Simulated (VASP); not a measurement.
Computed with LDA (Ceperley-Alder, Perdew-Zunger), VASP's LDA PAW potentials (set 64) (plane waves; VASP).

VASP input:

INCAR:
```
SYSTEM = Mg2Ge
PREC = Accurate
ENCUT = 400
EDIFF = 1E-8
NELM = 100
ALGO = Normal
LREAL = .FALSE.
LASPH = .TRUE.
ISMEAR = 0
SIGMA = 0.01
LMAXMIX = 4
LWAVE = .FALSE.
LCHARG = .FALSE.
IBRION = 8
NSW = 1
LEPSILON = .TRUE.
```

File POSCAR:
```
Mg2Ge
1
    0.0000000000     3.1341785091     3.1341785091
    3.1341785091     0.0000000000     3.1341785091
    3.1341785091     3.1341785091     0.0000000000
Mg Ge
2 1
Direct
  0.2500000000   0.2500000000   0.2500000000
  0.7500000000   0.7500000000   0.7500000000
  0.0000000000   0.0000000000   0.0000000000
```

KPOINTS:
```
K-points
0
Gamma
11 11 11
0 0 0
```

POTCAR, in this order: Mg Ge_d (LDA.64 set). Program: vasp_std.

Output of the run:

File OUTCAR:
```
 ion  position               nearest neighbor table
   1  0.250  0.250  0.250-   3 2.71   3 2.71   3 2.71   3 2.71   2 3.13   2 3.13   2 3.13   2 3.13
                             2 3.13   2 3.13
   2  0.750  0.750  0.750-   3 2.71   3 2.71   3 2.71   3 2.71   1 3.13   1 3.13   1 3.13   1 3.13
                             1 3.13   1 3.13
   3  0.000  0.000  0.000-   2 2.71   2 2.71   2 2.71   1 2.71   2 2.71   1 2.71   1 2.71   1 2.71
  LATTYP: Found a face centered cubic cell.
 ALAT       =     6.2683570182
 Subroutine PRICEL returns:
 Original cell was already a primitive cell.
 Subroutine GETGRP returns: Found 48 space group operations
The static configuration has the point symmetry O_h .
The dynamic configuration has the point symmetry O_h .
 Subroutine INISYM returns: Found 48 space group operations
 Subroutine IBZKPT returns following result:
 Found     56 irreducible k-points:

 Following reciprocal coordinates:
            Coordinates               Weight
  0.000000  0.000000  0.000000      1.000000
  0.090909  0.000000  0.000000      8.000000
  0.181818  0.000000  0.000000      8.000000
  0.272727  0.000000  0.000000      8.000000
  0.363636  0.000000  0.000000      8.000000
  0.454545  0.000000  0.000000      8.000000
...
```

**OUTCAR**
```


 HEAD OF MICROSCOPIC STATIC DIELECTRIC TENSOR (INDEPENDENT PARTICLE, excluding Hartree and local field effects)
 ------------------------------------------------------
          17.585752    -0.000000     0.000000
          -0.000000    17.585752    -0.000000
           0.000000    -0.000000    17.585752
 ------------------------------------------------------

 MACROSCOPIC STATIC DIELECTRIC TENSOR (including local field effects in DFT)
 ------------------------------------------------------
          16.158870    -0.000000    -0.000000
          -0.000000    16.158870     0.000000
           0.000000     0.000000    16.158870
 ------------------------------------------------------

 PIEZOELECTRIC TENSOR (including local field effects)  for field in x, y, z        (e  Angst)
          XX          YY          ZZ          XY          YZ          ZX
  --------------------------------------------------------------------------------
  x     0.00000     0.00000     0.00000     0.00000     0.00000     0.00000
  y     0.00000     0.00000     0.00000     0.00000     0.00000     0.00000
  z     0.00000     0.00000     0.00000     0.00000     0.00000     0.00000

 PIEZOELECTRIC TENSOR (including local field effects)  for field in x, y, z        (C/m^2)
          XX          YY          ZZ          XY          YZ          ZX
  --------------------------------------------------------------------------------
  x     0.00000     0.00000     0.00000     0.00000     0.00000     0.00000
  y     0.00000     0.00000     0.00000     0.00000     0.00000     0.00000
  z     0.00000     0.00000     0.00000     0.00000     0.00000     0.00000

 BORN EFFECTIVE CHARGES (including local field effects) (in |e|, cummulative output)
 ---------------------------------------------------------------------------------
 ion    1
    1     1.77886     0.00000     0.00000
    2     0.00000     1.77886     0.00000
    3     0.00000     0.00000     1.77886
 ion    2
    1     1.77886     0.00000     0.00000
    2     0.00000     1.77886     0.00000
    3     0.00000     0.00000     1.77886
 ion    3
    1    -3.55772    -0.00000    -0.00000
    2    -0.00000    -3.55772    -0.00000
    3     0.00000    -0.00000    -3.55772

   1 f  =    7.911719 THz    49.710796 2PiTHz  263.906535 cm-1    32.720225 meV

   2 f  =    7.911719 THz    49.710796 2PiTHz  263.906535 cm-1    32.720225 meV

   3 f  =    7.911719 THz    49.710796 2PiTHz  263.906535 cm-1    32.720225 meV

   4 f  =    6.775345 THz    42.570746 2PiTHz  226.001173 cm-1    28.020562 meV

   5 f  =    6.775345 THz    42.570746 2PiTHz  226.001173 cm-1    28.020562 meV

   6 f  =    6.775345 THz    42.570746 2PiTHz  226.001173 cm-1    28.020562 meV

   7 f/i=    0.017324 THz     0.108851 2PiTHz    0.577872 cm-1     0.071647 meV

   8 f/i=    0.017324 THz     0.108851 2PiTHz    0.577872 cm-1     0.071647 meV

   9 f/i=    0.017324 THz     0.108851 2PiTHz    0.577872 cm-1     0.071647 meV

 MACROSCOPIC STATIC DIELECTRIC TENSOR IONIC CONTRIBUTION
 ------------------------------------------------------
           6.782592    -0.000000     0.000000
          -0.000000     6.782592    -0.000000
           0.000000    -0.000000     6.782592
 ------------------------------------------------------

 ELASTIC MODULI CONTR FROM IONIC RELAXATION (kBar)
 Direction    XX          YY          ZZ          XY          YZ          ZX
 --------------------------------------------------------------------------------
 XX          -0.0000      0.0000      0.0000     -0.0000      0.0000     -0.0000
 YY           0.0000     -0.0000     -0.0000     -0.0000     -0.0000      0.0000
 ZZ           0.0000     -0.0000     -0.0000      0.0000     -0.0000     -0.0000
 XY          -0.0000     -0.0000      0.0000    -19.6425      0.0000     -0.0000
 YZ           0.0000     -0.0000     -0.0000      0.0000    -19.6425      0.0000
 ZX          -0.0000      0.0000     -0.0000     -0.0000      0.0000    -19.6425
 --------------------------------------------------------------------------------

 PIEZOELECTRIC TENSOR IONIC CONTR  for field in x, y, z        (C/m^2)
          XX          YY          ZZ          XY          YZ          ZX
  --------------------------------------------------------------------------------
  x    -0.00000     0.00000    -0.00000     0.00000     0.00000    -0.00000
  y    -0.00000     0.00000     0.00000    -0.00000     0.00000     0.00000
  z    -0.00000    -0.00000     0.00000    -0.00000     0.00000     0.00000
```
(Selected blocks of OUTCAR.)

File OUTCAR:
```
 val. band max:        3.6631546342   @ k =   0.0000   0.0000   0.0000

 cond. band min:       3.8133040443   @ k =   0.4545   0.4545   0.0000


 Fermi energy:         3.7538212891

 k-point     1 :       0.0000    0.0000    0.0000
  band No.  band energies     occupation
      1     -20.1237      2.00000
      2     -20.1237      2.00000
      3     -20.1237      2.00000
      4     -20.1026      2.00000
      5     -20.1026      2.00000
      6      -6.3456      2.00000
      7       3.6632      2.00000
      8       3.6632      2.00000
      9       3.6632      2.00000
     10       4.8975      0.00000
     11       6.5831      0.00000
     12       6.5831      0.00000
     13       6.5831      0.00000

 k-point     2 :       0.0909    0.0000    0.0000
  band No.  band energies     occupation
      1     -20.1237      2.00000
      2     -20.1235      2.00000
      3     -20.1235      2.00000
      4     -20.1024      2.00000
      5     -20.1024      2.00000
      6      -6.2729      2.00000
      7       2.7824      2.00000
      8       3.5717      2.00000
      9       3.5717      2.00000
     10       5.3976      0.00000
     11       6.7499      0.00000
     12       6.7499      0.00000
     13       6.8119      0.00000

 k-point     3 :       0.1818    0.0000    0.0000
  band No.  band energies     occupation
      1     -20.1235      2.00000
      2     -20.1233      2.00000
      3     -20.1233      2.00000
      4     -20.1024      2.00000
      5     -20.1024      2.00000
      6      -6.0615      2.00000
      7       1.4965      2.00000
      8       3.3675      2.00000
      9       3.3675      2.00000
     10       5.4002      0.00000
     11       7.0323      0.00000
     12       7.0323      0.00000
     13       7.7972      0.00000

 k-point     4 :       0.2727    0.0000    0.0000
  band No.  band energies     occupation
      1     -20.1234      2.00000
      2     -20.1229      2.00000
      3     -20.1229      2.00000
...
```

The dielectric response may not be converged in the k-mesh; for small gaps it tends to come out too large.

The compound is Mg2Ge in the antifluorite structure. It was relaxed first, which changed the volume by -6 %.
